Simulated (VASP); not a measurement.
Here is the system:

```yaml
crystal:
  lattice:
    - [1.83099, -3.29605, 0.00000]
    - [1.83099, 3.29605, 0.00000]
    - [0.00000, 0.00000, 12.32331]
  atoms:
    - { symbol: La, position: [0.00000, 0.00000, 0.50000] }
    - { symbol: La, position: [0.00000, 0.00000, 0.00000] }
    - { symbol: La, position: [0.33333, 0.66667, 0.25000] }
    - { symbol: La, position: [0.68438, 0.35104, 0.75000] }
```

These are PBE GGA, VASP's PBE PAW potentials (set 64) (plane waves; VASP) values and carry that method's errors. Run with 400 eV cut-off, 9×9×3 Γ-centred mesh, first-order Methfessel-Paxton smearing of 0.10 eV, potentials La.

Problem. What does the run give for the energy per atom (σ→0), band gap (on the k-mesh) with the smallest direct gap where there is one?

Solution. 
- band gap (on the k-mesh): none (metal, semimetal or under 0.01 eV)
- energy per atom (σ→0): -4.876 eV/atom

The absolute energy has meaning only against runs of the same code, potentials and settings.

The compound is La in the dhcp structure. The cell was not relaxed at this level.
